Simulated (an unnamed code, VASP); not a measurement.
# Cross-check of Os2Au (Os-Au-Os stack, (100) layers) between VASP and the unnamed code

Wanted: the spread between two codes on one cell, functional and k mesh. The structure shown is the end of the unnamed-code relaxation below.

Calculated with the unnamed code; plane waves, with VASP 6.6.1 beside it; PBE.

### Step 1. The structure

The cell holds 3 atoms: 2 Os and 1 Au. Its edges and angles: a = 2.575 Å, b = 2.575 Å, c = 33.044 Å, α = 90.0°, β = 90.0°, γ = 90.0°. It derives from Os2Au. Vacuum lies along c. The height across the vacuum is the one that the program set for its solve, not the one typed.

### Step 2. The unnamed code: relaxation, PBE

The unnamed code runs on its PAW soft_1 files.

This run makes the geometry at which the two programs are then compared.

File input.yaml:

```yaml
crystal:
  lattice:
    - [2.5777522345, 0.0, 0.0]
    - [0.0, 2.5777522345, 0.0]
    - [0.0, 0.0, 31.9599997232]
  atoms:
    - { symbol: Os, position: [0.0, 0.0, 0.1636127831] }
    - { symbol: Au, position: [0.5, 0.5, 0.2359199019] }
    - { symbol: Os, position: [0.0, 0.0, 0.3082270207] }
  periodic: [true, true, false]
kpoints:
  mp_grid: { grid: [12, 12, 1] }
hamiltonian:
  xc: pbe
  pseudopotentials: { kind: paw, paw: { folder: soft_1 } }
scf:
  occupations: { method: gaussian, width: 0.1 }
output:
  forces: true
  stress: true
  eigenvalues: true
  write_density: true
  write_potential: true
  elf: true
  volumetric_format: npy
relax:
  adjacent_minimum: "off"
  f_tol: 0.005
  max_steps: 80
  cell: { stress_2d_tol: 0.02 }
```

On the command line:

```sh
> dft run input.yaml --threads 4 --pin off --max-ram 12288MiB --backend cpu --events-out ev --progress --plain --runs-dir out
```

Numbers of over 12 decimals in the logs are rounded to 6 here.

The log of the run:

```text
Warning: crystal.periodic: the lattice vector that does not repeat stood 0.000° off the slab's normal, 31.960 Å along it as the deck builds it. The run solves the slab on a vector along the normal, 33.044 Å long, with every atom where it was (on the deck's vector they left 27.34 Å outside them, and the widest stretch free of ions among them is 2.31 Å). A fractional position that the run reports is one of the run's ce [...]
crystal.periodic: the lattice vector that does not repeat stood 0.000° off the slab's normal, 31.960 Å along it as the deck builds it. The run solves the slab on a vector along the normal, 33.044 Å long, with every atom where it was (on the deck's vector they left 27.34 Å outside them, and the widest stretch free of ions among them is 2.31 Å). A fractional position that the run reports is one of the run's cell, which [...]
Engine: dft, aarch64-unknown-linux-gnu
Pseudopotentials: kind: paw
Pseudopotential: Os, paw, valence charge 16, recommended cutoff 420 eV (normal), soft_1/Os.paw
Pseudopotential: Au, paw, valence charge 19, recommended cutoff 420 eV (normal), soft_1/Au.paw
Functional definition: PBE
  parameter kappa = 0.804
  parameter beta = 0.066725
  exchange = pbe_x(kappa = kappa, mu = beta*pi^2/3)
  correlation = pbe_c(beta = beta)
Crystal: 3 atoms, lattice volume = 219.569 Å³
Basis set: ecut = 420 eV, 4331 PW (Γ), exchange–correlation on 36×36×450 points (8 copies of the dense FFT grid, shifted against one another)
Bands: 31, of which v1, the nominal top of the filled ones, is band 26 counted from 1 (25 counted from 0)
Symmetry: 16 space group operations
Space group: P4/mmm (ITA 123), of the structure as read, at distance tolerance 6.0e-5 Å
k-points: 28 of 144
Non-local potential: Os, projectors of the file, l = 0: 3, l = 1: 2, l = 2: 2, l = 3: 1
Non-local potential: Au, projectors of the file, l = 0: 3, l = 1: 2, l = 2: 2, l = 3: 1
PAW form: soft (Blöchl's): semilocal exchange-correlation on the pseudo side does not see the compensation charge
PAW one-centre angular grid: Os, 590 points (default); XC on 64 Gauss nodes
PAW one-centre angular grid: Au, 590 points (default); XC on 64 Gauss nodes
Initial density: superposition of atomic densities (neutral atoms: chi_scale 0, normalization atom)
Initial wavefunctions: pseudopotential atomic-orbital guess
Functional: x = pbe(κ = 0.804, μ = 0.219515), c = pbe(β = 0.066725)
SCF iter   1: F=—  HF=-35920.159531 eV  |F-HF|=—  |Δ(HF+E_count)|=         —  Δρ=6.28e-2  dr2=2.73e1  ethr=3.10e-3  ⟨swp⟩=15.5  Hψ=6754  notcnv=0
preconditioner: auto → LDOS  [metal: Δε(μ)=0.039 eV  Ē_g=5.752 eV  σ=0.100 eV  W_gap=0.21  n_scr=22 (ndim 8)  ℏωp=13.0 eV  f_vac=0.729  D(μ)=5.84/eV (n_scr^D=22)  β→1.0]
SCF iter   2: F=—  HF=-35918.771625 eV  |F-HF|=—  |Δ(HF+E_count)|=    1.39e0  Δρ=2.87e-2  dr2=6.27e0  ethr=3.10e-3  ⟨swp⟩=3.1  Hψ=2312  notcnv=0  defer=22
[...]
Crystal: 3 atoms, lattice volume = 219.098 Å³
iter 1 solved again at ethr=7.86e-10 eV; its pass at ethr=3.10e-3 eV (dr2=4.01e-7 eV) is discarded
SCF iter   1: F=—  HF=-35918.056419 eV  |F-HF|=—  |Δ(HF+E_count)|=         —  Δρ=1.10e-5  dr2=3.89e-7  ethr=7.86e-10  ⟨swp⟩=5.7  Hψ=6929  notcnv=0
SCF iter   2: F=—  HF=-35918.056401 eV  |F-HF|=—  |Δ(HF+E_count)|=   1.80e-5  Δρ=4.41e-6  dr2=1.39e-7  ethr=7.63e-10  ⟨swp⟩=3.0  Hψ=1484  notcnv=0
SCF iter   3: F=—  HF=-35918.056401 eV  |F-HF|=—  |Δ(HF+E_count)|=   9.29e-8  Δρ=1.43e-6  dr2=1.55e-8  ethr=2.73e-10  ⟨swp⟩=3.1  Hψ=1553  notcnv=0
SCF iter   4: F=-35918.056401 eV  HF=-35918.056401 eV  |F-HF|=4.30e-9  |Δ(HF+E_count)|=   1.25e-8  Δρ=3.54e-7  dr2=3.72e-10  ethr=3.34e-12  ⟨swp⟩=14.1  Hψ=9228  notcnv=0
SCF 5 converged in 4 iterations: F = -35918.056401 eV  dr2 = 3.72e-10
relax step   5: F+E_penalty+E_count = -35918.05640111 eV  Δ(F+E_penalty+E_count) = -6.254e-6 eV  max|allowed force component| = 3.572e-5 eV/Å  Δτ_max = 0.0002 Å  P = -0.001 N/m  Ω = 219.098 Å³  energy of the carried Pulay correction = +6.142e-5 eV  fix = [c, alpha, beta]  reactions: c +0.000 N/m  (4 SCF iters, dr2 threshold 1.71e-9 eV, accepted)
Initial wavefunctions: pseudopotential atomic-orbital guess (no wavefunctions were taken with the density)
iter 1 solved again at ethr=4.69e-7 eV; its pass at ethr=3.10e-3 eV (dr2=2.39e-4 eV) is discarded
SCF iter   1: F=—  HF=-35918.056381 eV  |F-HF|=—  |Δ(HF+E_count)|=         —  Δρ=3.25e-6  dr2=9.82e-9  ethr=4.69e-7  ⟨swp⟩=6.5  Hψ=11082  notcnv=0
eigensolver tolerance schedule: the retry pair's looser diagonalisation over-reported the residual by 24327.98 of it (diagonalisation noise at an unbounded share of the residual, at the tolerance the schedule requests for it); recorded, not acted on — ethr = c·dr2/N_el stays at c = 1.0e-1
SCF iter   2: F=—  HF=-35918.056341 eV  |F-HF|=—  |Δ(HF+E_count)|=   3.92e-5  Δρ=2.67e-6  dr2=2.38e-8  ethr=1.93e-11  ⟨swp⟩=7.8  Hψ=4318  notcnv=0
SCF iter   3: F=—  HF=-35918.056341 eV  |F-HF|=—  |Δ(HF+E_count)|=   4.26e-9  Δρ=5.76e-7  dr2=2.79e-10  ethr=1.93e-11  ⟨swp⟩=3.4  Hψ=1987  notcnv=0
SCF iter   4: F=—  HF=-35918.056341 eV  |F-HF|=—  |Δ(HF+E_count)|=   3.22e-9  Δρ=1.97e-7  dr2=1.54e-10  ethr=1.00e-12  ⟨swp⟩=3.7  Hψ=2168  notcnv=0
SCF iter   5: F=—  HF=-35918.056341 eV  |F-HF|=—  |Δ(HF+E_count)|=  1.38e-10  Δρ=3.23e-8  dr2=2.52e-12  ethr=1.00e-12  ⟨swp⟩=2.4  Hψ=1092  notcnv=0
SCF iter   6: F=—  HF=-35918.056341 eV  |F-HF|=—  |Δ(HF+E_count)|=  1.09e-10  Δρ=3.13e-8  dr2=4.39e-12  ethr=1.00e-12  ⟨swp⟩=16.6  Hψ=6648  notcnv=0
SCF iter   7: F=-35918.056341 eV  HF=-35918.056341 eV  |F-HF|=2.91e-11  |Δ(HF+E_count)|=    0.00e0  Δρ=1.65e-8  dr2=9.58e-13  ethr=1.00e-12  ⟨swp⟩=7.5  Hψ=4868  notcnv=0
SCF 6 converged in 7 iterations: F = -35918.056341 eV  dr2 = 9.58e-13
relax step   6: F+E_penalty+E_count = -35918.05634138 eV  Δ(F+E_penalty+E_count) = +5.973e-5 eV  max|allowed force component| = 4.520e-5 eV/Å  Δτ_max = 0.0000 Å  P = -0.000 N/m  Ω = 219.098 Å³  fix = [c, alpha, beta]  reactions: c +0.000 N/m  stress off target by 5.74e-5 N/m on what of the cell is left free  SCF on the basis re-selected at this cell (its energy is not comparable with the rows above)  (7 SCF iters)
basis re-selected at this cell: Δ(F+E_penalty+E_count) = +5.973e-5 eV, ΔP = +0.001 N/m vs the last step (what re-selecting the basis moved, of the pressure what is left beyond the Pulay correction that the steps carried, after the strain that the cell walked since its last selection, with what the two solves' SCF thresholds leave and, on support functions, any second-order correction that the steps lacked; it is no m [...]
WARN: The input density's exchange-correlation potential varies sharply where the density is thin. Do not read a vacuum level from v_tot or v_xc, or from such a field of the output density. On a cell that repeats whose density bears no net charge and no dipole along the vacuum's axis use v_es (v_loc + v_h of the components); under efield.dipole_correction with no amplitude use v_es + v_field, which holds any external [...]
SCF converged after 7 iterations
Free energy (F): -35918.056341 eV
Harris-Foulkes:  -35918.056341 eV  (|F-HF|=2.91e-11)
Internal energy: -35918.036769 eV  (E = F + TS)
E sigma→0 (E₀):  -35918.046555 eV
Entropy (-TS):   -0.019572 eV (-6.524 meV/atom)
Fermi energy:    -5.748079 eV
--- Per-component energies (eV) ---
  E_band       = -1846.425867
  E_kinetic    = 1556.498332
  E_local      = -219895.416285  (includes V_loc(G=0)·N_el)
  E_nonlocal   = 494.590397
  E_hartree    = 108820.577510
  E_xc         = -678.373328
  E_vxc        = -747.661412  (∫ρ·V_xc dr)
  E_paw        = -27826.163936  (= ΣΔE_a)
  E_vpaw       = -895.594736  (= ΣTr[D̂ρ^β])
  E_aug_tail   = 0.002577  (compensation charges beyond the density's cutoff)
  E_ewald      = 101610.247963
  E_smearing   = -0.019572  (= −TS)
  E_closure    = 0.000000  (closes the sum)
  Σ components = -35918.056341   (vs F -35918.056341, Δ=0.00e0)
--- Forces (eV/Å), atoms counted from 1 ---
  atom   1  Os    -0.00000000     0.00000000    -0.00004520
  atom   2  Au    -0.00000000     0.00000000     0.00000000
  atom   3  Os    -0.00000000     0.00000000     0.00004520
  max |Σ_I F_I| component: 8.31e-25 eV/Å
--- 2D stress c σ (N/m, compression-positive) ---
       -0.000057      -0.000000       0.000000
       -0.000000      -0.000057      -0.000000
        0.000000       0.000000       0.000000
  P = ½ c Tr σ = -0.0001 N/m
--- Band table (eV; the first three rows and the last of 28) ---
  k-point 0: bands = [... 22 lower, -7.9376, -6.7801, -5.5784, -5.0785, -5.0785, -4.6946, -4.6946, -3.4245, ... 1 higher]
  k-point 1: bands = [... 22 lower, -8.1062, -6.9480, -6.2802, -5.0263, -5.0074, -4.6842, -3.9519, -3.6764, ... 1 higher]
  k-point 2: bands = [... 22 lower, -8.0071, -7.3247, -7.0640, -4.8984, -4.7873, -4.6638, -4.3312, -4.2819, ... 1 higher]
  k-point 27: bands = [... 22 lower, -6.3477, -5.8758, -5.1831, -1.2653, -1.2653, -1.1280, -1.1278, 1.9646, ... 1 higher]
--- Relaxed structure (5 steps of the walk, 5 accepted, 1 SCFs on fresh bases) ---
  F+E_penalty+E_count = -35918.05634138 eV   max|allowed force component| = 4.520e-5 eV/Å   (the final SCF, on the basis selected at the relaxed cell)
  cell:  # Å, volume = 219.0982 Å³
    - [2.574985, 0, 0.0]
    - [0, 2.574985, 0.0]
    - [0.0, 0.0, 33.043742]
  atoms:
    - { symbol: Os, position: [0, 0, 0.158042] }
    - { symbol: Au, position: [0.5, 0.5, 0.228182] }
    - { symbol: Os, position: [0, 0, 0.298323] }
```

Wall time 20 s (4 threads of Arm Neoverse V2, shared host); peak memory 0.61 GiB.

### Step 3. VASP: single point, PBE

The same cell, functional, mesh and smearing now go to VASP, with its own data sets.

Lines of VASP's logs that name or quote its potential files are left out.

File INCAR:

```
SYSTEM = Os2Au
PREC     = Accurate       ! precision mode
ENCUT    = 520            ! plane-wave cutoff, eV
EDIFF    = 1E-6           ! SCF threshold, eV
ISMEAR   = 0              ! smearing method
SIGMA    = 0.1            ! smearing width, eV
LREAL    = .False.        ! projectors in reciprocal space
LASPH    = .True.         ! aspherical terms in the spheres
NELM     = 60             ! most SCF steps
ALGO     = Normal         ! electronic algorithm
ISIF     = 2              ! what is computed and relaxed
LWAVE    = .False.        ! write WAVECAR
LCHARG   = .True.         ! write CHGCAR
LDIPOL   = .True.       
IDIPOL   = 3            
DIPOL    = 0.5 0.5 0.228
GGA      = PE             ! functional
LELF     = .True.         ! ELF
LVHAR    = .True.       
LVACPOTAV= .True.       
NBANDS   = 20             ! bands
```

File POSCAR:

```
Os2Au
1.0
    2.5749853963      0.0000000000      0.0000000000
    0.0000000000      2.5749853963      0.0000000000
    0.0000000000      0.0000000000     33.0437419873
Os Au
2 1
Direct
    0.0000000000      0.0000000000      0.1580415123
    0.0000000000      0.0000000000      0.2983232664
    0.5000000000      0.5000000000      0.2281823893
```

File KPOINTS:

```
regular mesh
0
Gamma
  12 12 1
  0 0 0
```

The projector-augmented-wave data sets are Os and Au (PBE family, release 64).

On the command line:

```sh
> mpirun -np 1 vasp_std > vasp.out
```

The log of the run:

```text
[banner, memory and clock lines left out]
POSCAR found type information on POSCAR OsAu
 POSCAR found :  2 types and       3 ions
 LDA part: xc-table for (Slater+PW92), standard interpolation
 POSCAR, INCAR and KPOINTS ok, starting setup
 FFT: planning ... GRIDC
 FFT: planning ... GRID_SOFT
 FFT: planning ... GRID
 WAVECAR not read
 entering main loop
N       E                     dE             d eps       ncg     rms          rms(c)
DAV:   1     0.187267521318E+03    0.18727E+03   -0.97096E+03  1128   0.102E+03
DAV:   2    -0.772135905248E+01   -0.19499E+03   -0.18274E+03  1656   0.263E+02
DAV:   3    -0.220108380887E+02   -0.14289E+02   -0.13797E+02  1348   0.709E+01
DAV:   4    -0.223301064263E+02   -0.31927E+00   -0.31483E+00  1432   0.123E+01
DAV:   5    -0.223377378822E+02   -0.76315E-02   -0.76265E-02  1496   0.152E+00    0.192E+01
DAV:   6    -0.211081943558E+02    0.12295E+01   -0.64782E+00  1248   0.214E+01    0.149E+01
DAV:   7    -0.209936440502E+02    0.11455E+00   -0.30395E+00  1484   0.186E+01    0.261E+00
DAV:   8    -0.208024915972E+02    0.19115E+00   -0.15001E+00  1364   0.133E+01    0.318E+00
DAV:   9    -0.207836438260E+02    0.18848E-01   -0.87424E-02  1316   0.273E+00    0.950E-01
DAV:  10    -0.207762994344E+02    0.73444E-02   -0.25677E-02  1372   0.165E+00    0.231E-01
DAV:  11    -0.207767347235E+02   -0.43529E-03   -0.34565E-03  1340   0.450E-01    0.110E-01
DAV:  12    -0.207767680919E+02   -0.33368E-04   -0.35403E-04  1564   0.209E-01    0.597E-02
DAV:  13    -0.207768327197E+02   -0.64628E-04   -0.52150E-05  1304   0.574E-02    0.554E-02
DAV:  14    -0.207768338846E+02   -0.11649E-05   -0.17807E-05  1476   0.440E-02    0.190E-02
DAV:  15    -0.207768422296E+02   -0.83450E-05   -0.24022E-06  1020   0.120E-02    0.652E-03
DAV:  16    -0.207768640592E+02   -0.21830E-04   -0.77489E-07   892   0.446E-03    0.236E-03
DAV:  17    -0.207768892212E+02   -0.25162E-04   -0.14040E-06   884   0.656E-03    0.576E-03
DAV:  18    -0.207769092857E+02   -0.20065E-04   -0.53330E-07   892   0.422E-03    0.689E-03
DAV:  19    -0.207769193554E+02   -0.10070E-04   -0.26325E-07   804   0.449E-03    0.145E-03
DAV:  20    -0.207769220103E+02   -0.26549E-05   -0.56956E-08   756   0.224E-03    0.956E-04
DAV:  21    -0.207769224833E+02   -0.47300E-06   -0.13450E-08   792   0.698E-04
   1 F= -.20776922E+02 E0= -.20767033E+02  d E =-.197787E-01
```

(Continued in part 2 of 2.)

[Lines on the potential files, build, host, timing and source positions are cut from VASP's logs without a mark.]

[Logs are printed without paths, hosts, clocks, repeated set-up lines and the standing remarks that a program may print on its own settings, such as how far it seeks lower states.]

[Hosts, paths, dates, database ids (printed as entryN), source tags and the programs' standing remarks are cut or masked in the printed files.]

[VASP runs that did not converge can be left out without a line of their own.]
